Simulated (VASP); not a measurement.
A convergence study with VASP on CsSnI3 (cubic perovskite): a few settings are varied, all else stays as given below, so the limit is that of these other settings. The cell's lengths are 1 % over those of the tabulated start and one atom is moved, so it is off equilibrium.

```yaml
crystal:
  lattice:
    - [6.28220, 0.00000, 0.00000]
    - [0.00000, 6.28220, 0.00000]
    - [0.00000, 0.00000, 6.28220]
  atoms:
    - { symbol: Cs, position: [0.00000, 0.00000, 0.00000] }
    - { symbol: Sn, position: [0.50000, 0.50000, 0.50000] }
    - { symbol: I, position: [0.50000, 0.00000, 0.50000] }
    - { symbol: I, position: [0.00000, 0.50000, 0.50000] }
    - { symbol: I, position: [0.50965, 0.50000, 0.00000] }
```

The numbers are results of PBE GGA, VASP's PBE PAW potentials (set 64) (plane waves; VASP 6.6.1), not measurements. The last row used: LREAL = Auto, 600 eV cut-off, 3×3×3 Γ-centred mesh, Gaussian smearing of 0.050 eV, potentials Cs_sv Sn_d I.

```tsv
setting	E (eV/atom)	pressure (GPa)	largest force (eV/Å)	plane waves
ENCUT = 300, LREAL = .FALSE., PREC = Normal	-2.8422	-0.37	0.032	2947
ENCUT = 400, LREAL = .FALSE., PREC = Normal	-2.8424	-0.32	0.033	4506
ENCUT = 500, LREAL = .FALSE., PREC = Normal	-2.8424	-0.31	0.032	6355
ENCUT = 600, LREAL = .FALSE., PREC = Normal	-2.8424	-0.31	0.033	8289
ENCUT = 500, LREAL = .FALSE., PREC = Accurate	-2.8424	-0.31	0.032	6355
ENCUT = 600, LREAL = .FALSE., PREC = Accurate	-2.8424	-0.31	0.032	8289
ENCUT = 300, LREAL = Auto, PREC = Normal	-2.8414	-0.41	0.045	2947
ENCUT = 400, LREAL = Auto, PREC = Normal	-2.8426	-0.31	0.025	4506
ENCUT = 500, LREAL = Auto, PREC = Normal	-2.8441	-0.30	0.030	6355
ENCUT = 600, LREAL = Auto, PREC = Normal	-2.8432	-0.36	0.080	8289
ENCUT = 300, LREAL = Auto, PREC = Accurate	-2.8424	-0.35	0.034	2947
ENCUT = 400, LREAL = Auto, PREC = Accurate	-2.8425	-0.31	0.032	4506
ENCUT = 500, LREAL = Auto, PREC = Accurate	-2.8431	-0.32	0.028	6355
ENCUT = 600, LREAL = Auto, PREC = Accurate	-2.8438	-0.37	0.031	8289
```

With LREAL = .FALSE. the energy is settled from 400 eV on. With LREAL = Auto it still scatters up to 600 eV, at either PREC: the projection in real space adds an error that a higher cut-off does not remove here.

Left out are rungs that failed or repeat a setting and relaxations that didn't move; long series are thinned to 24 rows.

The compound is CsSnI3 in the cubic perovskite structure, the ideal cubic form; the compound distorts at low or room temperature. The cell was not relaxed at this level, it is distorted from the ideal structure.
